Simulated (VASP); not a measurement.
Output of a VASP run:

**OSZICAR**
```
       N       E                     dE             d eps       ncg     rms          rms(c)
DAV:   1     0.379902774530E+03    0.37990E+03   -0.29617E+04  1614   0.115E+03
DAV:   2     0.765000032735E+01   -0.37225E+03   -0.36623E+03  1190   0.376E+02
DAV:   3    -0.110591188112E+02   -0.18709E+02   -0.18502E+02  1231   0.104E+02
DAV:   4    -0.115198819216E+02   -0.46076E+00   -0.46033E+00  1226   0.153E+01
DAV:   5    -0.115403711941E+02   -0.20489E-01   -0.20488E-01  1359   0.295E+00    0.110E+00
DAV:   6    -0.112229605212E+02    0.31741E+00   -0.19692E+00  1309   0.684E+00    0.715E-01
DAV:   7    -0.111516078634E+02    0.71353E-01   -0.35831E-01  1153   0.159E+00    0.422E-01
DAV:   8    -0.111242531904E+02    0.27355E-01   -0.96702E-02  1160   0.992E-01    0.160E-01
DAV:   9    -0.111235458335E+02    0.70736E-03   -0.10759E-02  1153   0.498E-01    0.817E-02
DAV:  10    -0.111229248219E+02    0.62101E-03   -0.28747E-03  1235   0.235E-01    0.417E-02
DAV:  11    -0.111230858133E+02   -0.16099E-03   -0.59321E-04  1180   0.168E-01    0.244E-02
DAV:  12    -0.111232050470E+02   -0.11923E-03   -0.34690E-04  1060   0.980E-02    0.131E-02
DAV:  13    -0.111233606312E+02   -0.15558E-03   -0.13711E-04   790   0.338E-02    0.699E-03
DAV:  14    -0.111235090353E+02   -0.14840E-03   -0.47810E-05   778   0.303E-02    0.402E-03
DAV:  15    -0.111235645276E+02   -0.55492E-04   -0.17891E-05   772   0.109E-02    0.220E-03
DAV:  16    -0.111235992228E+02   -0.34695E-04   -0.17936E-05   775   0.941E-03    0.119E-03
DAV:  17    -0.111236303862E+02   -0.31163E-04   -0.50062E-06   704   0.123E-02    0.101E-03
DAV:  18    -0.111236463637E+02   -0.15978E-04   -0.11102E-06   687   0.775E-03    0.486E-04
DAV:  19    -0.111236603922E+02   -0.14029E-04   -0.80929E-07   657   0.366E-03    0.311E-04
DAV:  20    -0.111236650101E+02   -0.46179E-05   -0.39495E-07   605   0.369E-03
   1 F= -.11123665E+02 E0= -.11123110E+02  d E =-.111237E+02
       N       E                     dE             d eps       ncg     rms          rms(c)
DAV:   1    -0.111240240084E+02   -0.36362E-03   -0.96655E-02  1185   0.155E+00    0.110E-02
DAV:   2    -0.111241674383E+02   -0.14343E-03   -0.14478E-03  1120   0.226E-01    0.273E-03
DAV:   3    -0.111241725526E+02   -0.51143E-05   -0.45420E-05   936   0.394E-02    0.317E-03
DAV:   4    -0.111241726380E+02   -0.85411E-07   -0.21659E-06   555   0.107E-02
   2 F= -.11124173E+02 E0= -.11123599E+02  d E =-.507628E-03
       N       E                     dE             d eps       ncg     rms          rms(c)
DAV:   1    -0.111242103780E+02   -0.37825E-04   -0.87077E-01  1185   0.466E+00    0.336E-02
DAV:   2    -0.111255093842E+02   -0.12990E-02   -0.13121E-02  1130   0.680E-01    0.824E-03
DAV:   3    -0.111255553295E+02   -0.45945E-04   -0.42188E-04  1125   0.120E-01    0.973E-03
DAV:   4    -0.111255560070E+02   -0.67752E-06   -0.18786E-05   777   0.274E-02
   3 F= -.11125556E+02 E0= -.11124928E+02  d E =-.189100E-02
       N       E                     dE             d eps       ncg     rms          rms(c)
DAV:   1    -0.111222020012E+02    0.33533E-02   -0.34856E+00  1185   0.934E+00    0.710E-02
DAV:   2    -0.111275205480E+02   -0.53185E-02   -0.53844E-02  1130   0.137E+00    0.167E-02
DAV:   3    -0.111277110993E+02   -0.19055E-03   -0.17791E-03  1215   0.251E-01    0.202E-02
DAV:   4    -0.111277133562E+02   -0.22568E-05   -0.82060E-05  1045   0.551E-02
   4 F= -.11127713E+02 E0= -.11126985E+02  d E =-.404835E-02
```

File OUTCAR:
```
------------------------ aborting loop because EDIFF is reached ----------------------------------------
  FORCE on cell =-STRESS in cart. coord.  units (eV):
  Direction    XX          YY          ZZ          XY          YZ          ZX
  --------------------------------------------------------------------------------------
  Total       -0.3393620     -0.6328106     -0.5820451      0.0000000      0.0000000      0.1017542
  in kB       -0.8393951     -1.5652257     -1.4396597      0.0000000      0.0000000      0.2516840
  external PRESSURE =      -1.2814268 kB  Pullay stress =       0.0000000 kB
  volume of cell :      647.75
      direct lattice vectors                 reciprocal lattice vectors
     3.627719103  0.000000000  0.000000000     0.275655301  0.000000000  0.000000000
     0.000000000  5.924041063  0.000000000     0.000000000  0.168803692  0.000000000
     0.000000000  0.000000000 30.140860729     0.000000000  0.000000000  0.033177553
 POSITION                                       TOTAL-FORCE (eV/Angst)
 -----------------------------------------------------------------------------------
      2.40158      2.96202      8.25066        -0.022616      0.000000      0.012318
      0.01743      5.92404      9.93375         0.022993      0.000000     -0.000255
      1.20876      2.96202     11.64702        -0.000912     -0.000000      0.005095
      2.41874      0.00000     13.37375         0.001807      0.000000      0.003302
      0.00000      2.96202     15.07043         0.000000      0.000000      0.000000
      1.20898      0.00000     16.76711        -0.001807      0.000000     -0.003302
      2.41896      2.96202     18.49384         0.000912      0.000000     -0.005095
      3.61029      0.00000     20.20711        -0.022993      0.000000      0.000255
      1.22614      2.96202     21.89020         0.022616     -0.000000     -0.012318
 -----------------------------------------------------------------------------------
    total drift:                                0.000000      0.000000      0.000000
  FREE ENERGIE OF THE ION-ELECTRON SYSTEM (eV)
  ---------------------------------------------------
  free  energy   TOTEN  =       -11.1277133562 eV

  energy  without entropy=      -11.1255268678  energy(sigma->0) =      -11.12698453

 reached required accuracy - stopping structural energy minimisation
```
(Selected blocks of OUTCAR.)

File POSCAR:
```
Na(211) slab
1
    3.6277191033     0.0000000000    -0.0000000000
    0.0000000000     5.9240410628    -0.0000000000
    0.0000000000    -0.0000000000    30.1408607288
Na
9
Direct
  0.6666670000   0.5000000000   0.2730490000
  1.0000000000   0.0000000000   0.3297870000
  0.3333330000   0.5000000000   0.3865250000
  0.6666670000   0.0000000000   0.4432620000
  0.0000000000   0.5000000000   0.5000000000
  0.3333330000   0.0000000000   0.5567380000
  0.6666670000   0.5000000000   0.6134750000
  0.0000000000   0.0000000000   0.6702130000
  0.3333330000   0.5000000000   0.7269510000
```

### Question
Reconstruct the remaining input files.

### Answer
This is not unique; one that fits is the input of the run itself, PBE GGA, plane waves, VASP's PBE PAW potentials (set 64).

INCAR:
```
# general
SYSTEM=Na(211) slab
PREC  =Normal
ENCUT =400
LREAL =F
LASPH =T

# electronic loop
EDIFF =1E-5
NELM  =100
NELMIN=4
ALGO  =Normal

# smearing
ISMEAR=1
SIGMA =0.1

# functional
GGA   =PE

# ions
IBRION=2
NSW   =50
ISIF  =2
EDIFFG=-0.03

# output
LWAVE =T
LCHARG=F

# other
LDIPOL=T
IDIPOL=3
DIPOL =0.5 0.5 0.5
```

**KPOINTS**
```
Automatic mesh
0
Gamma
8 5 1
0 0 0
```

POTCAR, in this order: Na_pv (PBE.64 set). Program: vasp_std.

The cell is a thin slab with vacuum, built from Na (bcc): (211) face.
